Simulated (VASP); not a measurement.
Calculation: PBEsol GGA, VASP's PBE PAW potentials (set 64) (plane waves; VASP).

VASP input:

**KPOINTS**
```
Automatic mesh
0
Gamma
6 6 5
0 0 0
```

### INCAR
```
# general
SYSTEM =SiO2
PREC   =Accurate
ENCUT  =620
LREAL  =F
LASPH  =T

# electronic loop
EDIFF  =1E-6   # SCF stop (eV)
NELM   =100   # most electronic steps
ALGO   =Normal

# smearing
ISMEAR =0   # Gaussian
SIGMA  =0.05   # width (eV)

# functional
GGA    =PS   # PBEsol

# ions
IBRION =2   # conjugate gradients
NSW    =40   # most ionic steps
ISIF   =3
EDIFFG =-0.02   # ionic stop
PSTRESS=300

# output
LWAVE  =F
LCHARG =F
```

POSCAR:
```
SiO2
1
    2.1236423665    -3.6782613949    -0.0000000000
    2.1236423665     3.6782613949     0.0000000000
    0.0000000000     0.0000000000     5.0812922753
Si O
3 6
Direct
  0.9999999993   0.4228319909   0.3333330000
  0.5771680100   0.5771680100   0.0000000000
  0.4228319909   0.9999999993   0.6666670000
  0.3290835785   0.3620930601   0.2512577624
  0.6379069425   0.9669905217   0.9179247624
  0.6709164184   0.0330094789   0.4154082376
  0.9669905217   0.6379069425   0.0820752376
  0.3620930601   0.3290835785   0.7487422376
  0.0330094789   0.6709164184   0.5845917624
```

POTCAR, in this order: Si O (PBE.64 set). Program: vasp_std.

Output of the run:

OUTCAR:
```
 ion  position               nearest neighbor table
   1  1.000  0.423  0.333-   6 1.60   4 1.60   7 1.62   9 1.62   2 2.78   2 2.78   3 2.78   3 2.78
  LATTYP: Found a hexagonal cell.
 ALAT       =     4.2472889930
 C/A-ratio  =     1.1963613222
 Subroutine PRICEL returns:
 Original cell was already a primitive cell.
 Subroutine GETGRP returns: Found  6 space group operations
The static configuration has the point symmetry C_2 .
 The point group associated with its full space group is D_3 .
The dynamic configuration has the point symmetry C_2 .
 Subroutine INISYM returns: Found  6 space group operations
 Subroutine IBZKPT returns following result:
 Found     27 irreducible k-points:

 Following reciprocal coordinates:
            Coordinates               Weight
  0.000000  0.000000  0.000000      1.000000
  0.166667  0.000000  0.000000      6.000000
  0.333333  0.000000  0.000000      6.000000
  0.500000  0.000000  0.000000      3.000000
  0.166667  0.166667  0.000000      6.000000
  0.333333  0.166667  0.000000     12.000000
  0.333333  0.333333  0.000000      2.000000
  0.000000  0.000000  0.200000      2.000000
...
```

OSZICAR:
```
       N       E                     dE             d eps       ncg     rms          rms(c)
DAV:   1     0.309193460502E+03    0.30919E+03   -0.30133E+04  1566   0.185E+03
DAV:   2    -0.642444920023E+02   -0.37344E+03   -0.36092E+03  2055   0.369E+02
DAV:   3    -0.793972955532E+02   -0.15153E+02   -0.15102E+02  1836   0.807E+01
DAV:   4    -0.795612982164E+02   -0.16400E+00   -0.16358E+00  1844   0.925E+00
DAV:   5    -0.795640624291E+02   -0.27642E-02   -0.27629E-02  1766   0.117E+00    0.253E+01
DAV:   6    -0.716671682210E+02    0.78969E+01   -0.32196E+01  1781   0.329E+01    0.124E+01
DAV:   7    -0.715606894738E+02    0.10648E+00   -0.97049E-01  1949   0.540E+00    0.455E+00
DAV:   8    -0.715231279647E+02    0.37562E-01   -0.49804E-02  1806   0.190E+00    0.144E+00
DAV:   9    -0.715221651742E+02    0.96279E-03   -0.11714E-02  1826   0.901E-01    0.300E-01
DAV:  10    -0.715224131956E+02   -0.24802E-03   -0.11907E-03  1806   0.237E-01    0.739E-02
DAV:  11    -0.715223914600E+02    0.21736E-04   -0.25465E-04  1826   0.103E-01    0.273E-02
DAV:  12    -0.715223926023E+02   -0.11423E-05   -0.74064E-06  1816   0.198E-02    0.676E-03
DAV:  13    -0.715223932549E+02   -0.65253E-06   -0.96592E-07  1168   0.737E-03
   1 F= -.56658287E+02 E0= -.56658287E+02  d E =-.566583E+02
```

### OUTCAR
```
------------------------ aborting loop because EDIFF is reached ----------------------------------------
  FORCE on cell =-STRESS in cart. coord.  units (eV):
  Direction    XX          YY          ZZ          XY          YZ          ZX
  --------------------------------------------------------------------------------------
  Total       14.9469255     14.9469655     14.8388209      0.0000000      0.0000000      0.0000000
  in kB      301.6715192    301.6723261    299.4896612      0.0000000      0.0000000      0.0000000
  external PRESSURE =       0.9445022 kB  Pullay stress =     300.0000000 kB
  volume of cell :       79.38
      direct lattice vectors                 reciprocal lattice vectors
     2.123642366 -3.678261395  0.000000000     0.235444540 -0.135933787  0.000000000
     2.123642366  3.678261395  0.000000000     0.235444540  0.135933787  0.000000000
     0.000000000  0.000000000  5.081292275     0.000000000  0.000000000  0.196800331
 POSITION                                       TOTAL-FORCE (eV/Angst)
 -----------------------------------------------------------------------------------
      3.02159     -2.12297      1.69376         0.009495      0.016446      0.000000
      2.45140      0.00000      0.00000        -0.018990     -0.000000      0.000000
      3.02159      2.12297      3.38753         0.009495     -0.016446      0.000000
      1.46781      0.12142      1.27671         0.000175     -0.000201      0.000321
      3.40823      1.21046      4.66424         0.000087      0.000252      0.000321
      1.49489     -2.34639      2.11081        -0.000261      0.000051     -0.000321
      3.40823     -1.21046      0.41705         0.000087     -0.000252     -0.000321
      1.46781     -0.12142      3.80458         0.000175      0.000201     -0.000321
      1.49489      2.34639      2.97048        -0.000261     -0.000051      0.000321
 -----------------------------------------------------------------------------------
    total drift:                               -0.001413     -0.001139      0.000009
  FREE ENERGIE OF THE ION-ELECTRON SYSTEM (eV)
  ---------------------------------------------------
  free  energy   TOTEN  =       -71.5223932549 eV

  energy  without entropy=      -71.5223932549  energy(sigma->0) =      -71.52239325
  enthalpy is  TOTEN    =       -56.6582865569 eV   P V=       14.8641066979

 reached required accuracy - stopping structural energy minimisation
```
(Selected blocks of OUTCAR.)

The compound is SiO2 in the quartz structure. It was relaxed first under an external pressure of 30 GPa.
